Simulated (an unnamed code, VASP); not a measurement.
# Te2Mo in two plane-wave programs, part 2 of 2

Wanted: the spread between two codes on one cell, functional and k mesh. The cell is taken from a series of runs on this material, whose earlier steps may have relaxed, scaled, displaced or heated it; both programs get it as it stands.

VASP 6.6.1 and the unnamed code.

So far: Set-up; VASP: zone-centre phonons, PBEsol.

## 3. The unnamed code: zone-centre phonons, PBEsol

Level of this step: the unnamed code beside VASP: Kohn-Sham DFT, plane waves, PBEsol (unnamed code).

The unnamed code runs on its PAW soft_1 files.

The same cell, functional, mesh and smearing now go to the unnamed code, which takes its cutoff from its data sets.

File input.yaml:

```yaml
crystal:
  lattice:
    - [3.3953067988, 0.0, 0.0]
    - [-1.6976533994, 2.9404219414, 0.0]
    - [0.0, 0.0, 30.424]
  atoms:
    - { symbol: Mo, position: [0.0, 0.0, 0.328687878] }
    - { symbol: Te, position: [0.3333333333, 0.6666666667, 0.3904830924] }
    - { symbol: Te, position: [0.6666666667, 0.3333333333, 0.2668926636] }
  periodic: [true, true, false]
kpoints:
  mp_grid: { grid: [15, 15, 1] }
hamiltonian:
  xc: pbesol
  pseudopotentials: { kind: paw, paw: { folder: soft_1 }, xc_functional: pbe }
scf:
  occupations: { method: methfessel_paxton, width: 0.2 }
output:
  eigenvalues: true
phonons:
  method: dfpt
```

Launch:

```sh
$ dft run input.yaml --threads 4 --pin off --max-ram 16384MiB --backend cpu --events-out ev --progress --plain --runs-dir out
```

Numbers of over 12 decimals in the logs are rounded to 6 here.

Log:

```text
Warning: crystal.symmetry: narrowed to the stabiliser of the run's FFT grids — unitary ops 12 → 6. A phonons.method: dfpt run fills in the rows of the dynamical matrix that it does not solve by its symmetry operations, which is exact only for operations that map its FFT grids onto themselves: filled in by any other, the frequencies could depend on the order in which like atoms are typed, or, by more than the grids' own error, on where the crystal sits among the grids' points. Excluded: 6 operations. The run can therefore solve more perturbations, solve them on more k-points, or both, and cost more. [rest of the remark cut]
Engine: dft, aarch64-unknown-linux-gnu
Pseudopotentials: kind: paw
Pseudopotential: Mo, paw, valence charge 14, recommended cutoff 420 eV (normal), soft_1/Mo.paw
Pseudopotential: Te, paw, valence charge 16, recommended cutoff 420 eV (normal), soft_1/Te.paw
Functional definition: PBEsol
  exchange = pbesol_x
  correlation = pbesol_c
Crystal: 3 atoms, lattice volume = 303.742 Å³
Basis set: ecut = 420 eV, 5957 PW (Γ), exchange–correlation on 48×48×432 points (8 copies of the dense FFT grid, shifted against one another)
Bands: 28, of which v1, the nominal top of the filled ones, is band 23 counted from 1 (22 counted from 0)
Symmetry: 12 space group operations
k-points: 64 of 225 (irreducible under 2 space group operations, time reversal used)
Non-local potential: Mo, projectors of the file, l = 0: 3, l = 1: 2, l = 2: 2, l = 3: 1
Non-local potential: Te, projectors of the file, l = 0: 2, l = 1: 2, l = 2: 2, l = 3: 1
PAW form: soft (Blöchl's): semilocal exchange-correlation on the pseudo side does not see the compensation charge
PAW frozen core: Mo, regenerated for the run's functional, and the local potential with it (the file was generated under x = pbe(κ = 0.804, μ = 0.219515), c = pbe(β = 0.066725))
PAW frozen core: Te, regenerated for the run's functional, and the local potential with it (the file was generated under x = pbe(κ = 0.804, μ = 0.219515), c = pbe(β = 0.066725))
PAW one-centre angular grid: Mo, 590 points (default); XC on 64 Gauss nodes
PAW one-centre angular grid: Te, 590 points (default); XC on 64 Gauss nodes
Initial density: superposition of atomic densities (neutral atoms: chi_scale 0, normalization atom)
Initial wavefunctions: pseudopotential atomic-orbital guess
Functional: x = pbesol(κ = 0.804, μ = 0.123457), c = pbesol(β = 0.046)
SCF iter   1: F=—  HF=-18701.695674 eV  |F-HF|=—  |Δ(HF+E_count)|=         —  Δρ=2.35e-2  dr2=2.32e0  ethr=3.10e-3  ⟨swp⟩=16.0  Hψ=14000  notcnv=0
preconditioner: auto → LDOS  [metal: Δε(μ)=0.122 eV  Ē_g=7.801 eV  σ=0.200 eV  W_gap=0.43  n_scr=18 (ndim 8)  ℏωp=9.0 eV  f_vac=0.734  D(μ)=0.63/eV (n_scr^D=4)  β→1.0]
SCF iter   2: F=—  HF=-18701.758747 eV  |F-HF|=—  |Δ(HF+E_count)|=   6.31e-2  S|Δr|=    0.00e0  Δρ=2.60e-2  dr2=3.07e0  ethr=3.10e-3  ⟨swp⟩=4.4  Hψ=5140  notcnv=0  defer=7
SCF iter   3: F=—  HF=-18700.987097 eV  |F-HF|=—  |Δ(HF+E_count)|=   7.72e-1  S|Δr|=    0.00e0  Δρ=3.60e-3  dr2=7.10e-2  ethr=3.10e-3  ⟨swp⟩=3.9  Hψ=4910  notcnv=0  defer=7
SCF iter   4: F=—  HF=-18700.975926 eV  |F-HF|=—  |Δ(HF+E_count)|=   1.12e-2  S|Δr|=    0.00e0  Δρ=9.11e-4  dr2=1.17e-2  ethr=1.54e-4  ⟨swp⟩=2.8  Hψ=3175  notcnv=0  defer=9
SCF iter   5: F=—  HF=-18700.973907 eV  |F-HF|=—  |Δ(HF+E_count)|=   2.02e-3  S|Δr|=    0.00e0  Δρ=2.34e-4  dr2=1.56e-4  ethr=2.55e-5  ⟨swp⟩=3.7  Hψ=3613  notcnv=0  defer=9
SCF iter   6: F=—  HF=-18700.973972 eV  |F-HF|=—  |Δ(HF+E_count)|=   6.54e-5  S|Δr|=    0.00e0  Δρ=6.10e-5  dr2=8.71e-6  ethr=3.39e-7  ⟨swp⟩=3.4  Hψ=3913  notcnv=0  defer=9
SCF iter   7: F=—  HF=-18700.973981 eV  |F-HF|=—  |Δ(HF+E_count)|=   8.80e-6  S|Δr|=    0.00e0  Δρ=1.53e-5  dr2=4.80e-7  ethr=1.89e-8  ⟨swp⟩=3.3  Hψ=3984  notcnv=0  defer=9
SCF iter   8: F=—  HF=-18700.973973 eV  |F-HF|=—  |Δ(HF+E_count)|=   7.64e-6  S|Δr|=    0.00e0  Δρ=3.77e-6  dr2=3.53e-8  ethr=1.04e-9  ⟨swp⟩=3.9  Hψ=4385  notcnv=0  defer=9
SCF iter   9: F=—  HF=-18700.973973 eV  |F-HF|=—  |Δ(HF+E_count)|=   5.70e-8  S|Δr|=    0.00e0  Δρ=6.28e-7  dr2=1.62e-9  ethr=7.67e-11  ⟨swp⟩=3.1  Hψ=3833  notcnv=0  defer=9
SCF iter  10: F=—  HF=-18700.973973 eV  |F-HF|=—  |Δ(HF+E_count)|=   1.41e-9  S|Δr|=    0.00e0  Δρ=9.05e-8  dr2=2.02e-11  ethr=3.52e-12  ⟨swp⟩=4.1  Hψ=4305  notcnv=0  defer=9
SCF iter  11: F=-18700.973973 eV  HF=-18700.973973 eV  |F-HF|=6.91e-11  |Δ(HF+E_count)|=  7.97e-10  S|Δr|=    0.00e0  Δρ=3.21e-8  dr2=2.59e-12  ethr=1.00e-12  ⟨swp⟩=17.5  Hψ=15144  notcnv=0
SCF 1 converged in 11 iterations: F = -18700.973973 eV  dr2 = 2.59e-12
  greatest PAW one-centre occupation: 0.998 electrons in one spin orbital (limit 2), on the Mo atom at site 0 (counted from 0), in its partial waves of l = 0
DFPT response loops at Γ: preconditioner auto → none (partly filled bands, converged f_vac=0.739); β = 0.50; Broyden in place of MSR1
SCF converged after 11 iterations
Stability not checked: this state was not tested for a lower state beside it, because cold or Methfessel-Paxton smearing, or corrected tetrahedra, fill the levels in a way that the test cannot read (fill_not_monotonic; see scf.lower_state_search)
Free energy (F): -18700.973973 eV
Harris-Foulkes:  -18700.973973 eV  (|F-HF|=6.91e-11)
Internal energy: -18700.979879 eV  (E = F + TS)
E sigma→0 (E₀):  -18700.975450 eV
Entropy (-TS):   0.005906 eV (1.969 meV/atom)
Fermi energy:    -4.249643 eV
--- Per-component energies (eV) ---
  E_band       = -1362.572410
  E_kinetic    = 770.164268
  E_local      = -113248.105579  (includes V_loc(G=0)·N_el)
  E_nonlocal   = 289.157779
  E_hartree    = 56102.867481
  E_xc         = -418.968680
  E_vxc        = -423.982295  (∫ρ·V_xc dr)
  E_paw        = -12343.040600  (= ΣΔE_a)
  E_vpaw       = -955.541864  (= ΣTr[D̂ρ^β])
  E_aug_tail   = 0.000215  (compensation charges beyond the density's cutoff)
  E_ewald      = 50145.986313
  E_core_change = 0.958922  (= ΣΔE_core)
  E_smearing   = 0.005906  (= −TS)
  E_closure    = -0.000000  (closes the sum)
  Σ components = -18700.973973   (vs F -18700.973973, Δ=0.00e0)
--- Band table (eV; the first three rows and the last of 64) ---
  k-point 0: bands = [... 19 lower, -6.5346, -5.8334, -4.9075, -4.9075, -2.3267, -2.3267, -0.6847 (-0.6872°), -0.4466, ... 1 higher]
  k-point 1: bands = [... 19 lower, -6.4458, -5.8247, -5.0211, -4.9889, -2.6814, -2.3219, -0.7925 (-0.7926°), -0.5879, ... 1 higher]
  k-point 2: bands = [... 19 lower, -6.4043, -5.8877, -5.3554, -5.1611, -3.2953, -2.3692, -1.6998, -0.6714, ... 1 higher]
  k-point 63: bands = [... 19 lower, -7.8015, -7.5438, -6.7596, -4.4852, -4.1116, -3.0389, -2.7256, -1.0930, ... 1 higher]
  ° read free of the cell's end (the report's vacuum.weakly_bound_levels)
--- Phonons (Γ-DFPT): 6 representative perturbations + reference, on 64 of 225 k-points (Σ response iterations 26) ---
  ASR residual: 4.728e-5 → 0.000e0 eV/Å²; symmetrization residual: 1.533e-5 eV/Å²
  The last average, over the group as it would stand without the narrowing to the FFT grids, took up to 2.769e-6 eV/Å² of the zone centre's force constants
  ASR residual per site (eV/Å²): 4.73e-5 3.24e-5 3.86e-5
  Γ frequencies (cm⁻¹): 0.00 0.00 0.00 112.67 112.67 164.60 183.32 183.32 247.88
  non-analytic LO–TO correction: not included (Born effective charges unavailable; polar crystals: no LO–TO splitting at Γ)
```

Wall time 1.9 min (4 threads of Arm Neoverse V1, shared host); peak memory 2 GiB.

The column dr2 measures how far the density is from self-consistency, as an energy; F and HF (Harris–Foulkes) agree once it is small.

## 4. Comparison

Known differences besides the potentials themselves: the unnamed code cuts the interaction across the vacuum, VASP repeats the sheet without a dipole correction; the data sets hold 46 valence electrons in the unnamed code (on its PAW soft_1 files) and 26 in VASP; the cutoff is 420 eV in the unnamed code and 500 eV in VASP; the unnamed code makes its cores anew for this functional, VASP keeps those of its PBE data sets. Total energies have different zeros and are not compared.

Compared:

```csv
quantity,unnamed code,VASP,difference
optical mode 1 to 2 (cm⁻¹),112.7,112.6,+0.04 %
optical mode 3 (cm⁻¹),164.6,165.2,-0.34 %
optical mode 4 to 5 (cm⁻¹),183.3,183.3,+0.00 %
optical mode 6 (cm⁻¹),247.9,248.8,-0.35 %
```

Modes are paired by rising frequency, not by their patterns, so a pair may set unlike modes beside each other; they are those without the splitting of longitudinal modes. Where the cell holds vacuum, a pressure given here is an average over it and none of the material.

## 5. Summary of results

- r.m.s. difference of the optical zone-centre modes, each program's sorted by frequency (zone-centre phonons, PBEsol): 0.43 cm⁻¹

In words: The r.m.s. difference of the optical zone-centre modes, each program's sorted by frequency is 0.43 cm⁻¹ (zone-centre phonons, PBEsol). The data sets hold unlike numbers of valence electrons (46 in the unnamed code and 26 in VASP), so part of the differences may come from the potentials. Such differences can come from data sets, numerical settings and the points named under the comparisons, not from the functional's error against experiment.

[Lines on the potential files, build, host, timing and source positions are cut from VASP's logs without a mark.]

[Logs are printed without paths, hosts, clocks, repeated set-up lines and the standing remarks that a program may print on its own settings, such as how far it seeks lower states.]

[Hosts, paths, dates, database ids (printed as entryN), source tags and the programs' standing remarks are cut or masked in the printed files.]

[VASP runs that did not converge can be left out without a line of their own.]
